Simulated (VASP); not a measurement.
All values below come from RPBE GGA, VASP's PBE PAW potentials (set 64) (plane waves; VASP 6.6.1).

VASP ran on this input.

File KPOINTS:
```
K-points
0
G
  9 9 9
```

### POSCAR
```
Bi
1.0
  4.4277605862  -2.3017702560   0.0707416785
  4.4277605862   2.3017702560   0.0707416785
  3.1707380326   0.0000000000   3.8541710676
Bi
2
Cartesian
  2.7789888448   0.0000000000   0.9233028230
  9.2472703602   0.0000000000   3.0723516016
```

INCAR:
```
SYSTEM  =  Bi
PREC  =  Accurate; ENCUT  =  520; LREAL  =  F
LASPH  =  T
EDIFF  =  1E-6; NELM  =  100; ALGO  =  Normal
LMAXMIX  =  4
ISMEAR  =  1; SIGMA  =  0.1
GGA  =  RP
IBRION  =  2; NSW  =  60; ISIF  =  3
EDIFFG  =  -0.01
LWAVE  =  F; LCHARG  =  F
```

POTCAR, in this order: Bi_d (PBE.64 set). Program: vasp_std.

Output of the run:

OSZICAR:
```
       N       E                     dE             d eps       ncg     rms          rms(c)
DAV:   1     0.293581817896E+03    0.29358E+03   -0.16596E+04  3230   0.184E+03
DAV:   2     0.167126033392E+02   -0.27687E+03   -0.27288E+03  3242   0.448E+02
DAV:   3    -0.619146521152E+01   -0.22904E+02   -0.22501E+02  3738   0.154E+02
DAV:   4    -0.699657321430E+01   -0.80511E+00   -0.80309E+00  3510   0.318E+01
DAV:   5    -0.703906813953E+01   -0.42495E-01   -0.42494E-01  4343   0.656E+00    0.107E+00
DAV:   6    -0.704522240771E+01   -0.61543E-02   -0.18058E-02  3950   0.137E+00    0.675E-01
DAV:   7    -0.705029404079E+01   -0.50716E-02   -0.17679E-02  3372   0.147E+00    0.101E-01
DAV:   8    -0.705065378313E+01   -0.35974E-03   -0.23312E-03  3518   0.559E-01    0.255E-02
DAV:   9    -0.705069564374E+01   -0.41861E-04   -0.13581E-04  4091   0.120E-01    0.145E-02
DAV:  10    -0.705070781436E+01   -0.12171E-04   -0.44359E-05  3317   0.459E-02    0.389E-03
DAV:  11    -0.705070893166E+01   -0.11173E-05   -0.22368E-06  3037   0.128E-02    0.188E-03
DAV:  12    -0.705070976103E+01   -0.82937E-06   -0.12422E-06  2596   0.772E-03
   1 F= -.70507098E+01 E0= -.70506298E+01  d E =-.705071E+01
```

OUTCAR:
```
------------------------ aborting loop because EDIFF is reached ----------------------------------------
  FORCE on cell =-STRESS in cart. coord.  units (eV):
  Direction    XX          YY          ZZ          XY          YZ          ZX
  --------------------------------------------------------------------------------------
  Total       -0.0164370     -0.0074269     -0.0084215      0.0000000     -0.0000000     -0.0029935
  in kB       -0.3396809     -0.1534827     -0.1740364      0.0000000     -0.0000000     -0.0618632
  external PRESSURE =      -0.2224000 kB  Pullay stress =       0.0000000 kB
  volume of cell :       77.53
      direct lattice vectors                 reciprocal lattice vectors
     4.427760586 -2.301770256  0.070741679     0.114427918 -0.217224112 -0.094137220
     4.427760586  2.301770256  0.070741679     0.114427918  0.217224112 -0.094137220
     3.170738033  0.000000000  3.854171068    -0.004200552  0.000000000  0.262914861
 POSITION                                       TOTAL-FORCE (eV/Angst)
 -----------------------------------------------------------------------------------
      2.77899      0.00000      0.92330        -0.005255      0.000000     -0.001746
      9.24727      0.00000      3.07235         0.005255      0.000000      0.001746
 -----------------------------------------------------------------------------------
    total drift:                                0.000000      0.000000     -0.000000
  FREE ENERGIE OF THE ION-ELECTRON SYSTEM (eV)
  ---------------------------------------------------
  free  energy   TOTEN  =        -7.0507097610 eV

  energy  without entropy=       -7.0504700168  energy(sigma->0) =       -7.05062985

 reached required accuracy - stopping structural energy minimisation
```
(Selected blocks of OUTCAR.)

**OUTCAR**
```
 val. band max:        5.3828199956   @ k =   0.4444   0.3333   0.3333

 cond. band min:       5.5634958214   @ k =   0.4444   0.1111   0.1111


 Fermi energy:         5.3857879446

 k-point     1 :       0.0000    0.0000    0.0000
  band No.  band energies     occupation
      1     -17.4367      2.00000
      2     -17.4367      2.00000
      3     -17.3186      2.00000
      4     -17.3186      2.00000
      5     -17.3047      2.00000
      6     -17.1750      2.00000
      7     -17.1644      2.00000
      8     -17.1644      2.00000
      9     -17.0626      2.00000
     10     -17.0626      2.00000
     11      -7.1558      2.00000
     12      -2.3694      2.00000
     13       3.9227      2.00000
     14       4.4503      2.00000
     15       4.4503      2.00000
     16       7.5643      0.00000
     17       8.1350      0.00000
     18       8.1350      0.00000
     19      11.1256      0.00000

 k-point     2 :       0.1111   -0.0000    0.0000
  band No.  band energies     occupation
      1     -17.4312      2.00000
      2     -17.4278      2.00000
      3     -17.3163      2.00000
      4     -17.3132      2.00000
      5     -17.3003      2.00000
      6     -17.1790      2.00000
      7     -17.1689      2.00000
      8     -17.1667      2.00000
      9     -17.0725      2.00000
     10     -17.0682      2.00000
     11      -7.0512      2.00000
     12      -2.5670      2.00000
     13       3.9876      2.00000
     14       4.3486      2.00000
     15       4.4115      2.00000
     16       7.4552      0.00000
     17       7.6897      0.00000
     18       7.9485      0.00000
     19      10.7706      0.00000

 k-point     3 :       0.2222   -0.0000    0.0000
  band No.  band energies     occupation
      1     -17.4163      2.00000
      2     -17.4022      2.00000
      3     -17.3115      2.00000
      4     -17.2980      2.00000
      5     -17.2863      2.00000
      6     -17.1929      2.00000
      7     -17.1817      2.00000
...
```

Spin-orbit coupling is left out, though it shifts the bands of bismuth. The band edges printed are only those on the 9×9×9 mesh, which misses the zone-boundary points L and T, where bismuth has its electron and hole pockets. The gap between them is thus no real band gap: bismuth is a semimetal.

The compound is Bi in the a7 structure. It was relaxed first, which changed the volume by +9 %. The start is the result of an earlier pass.
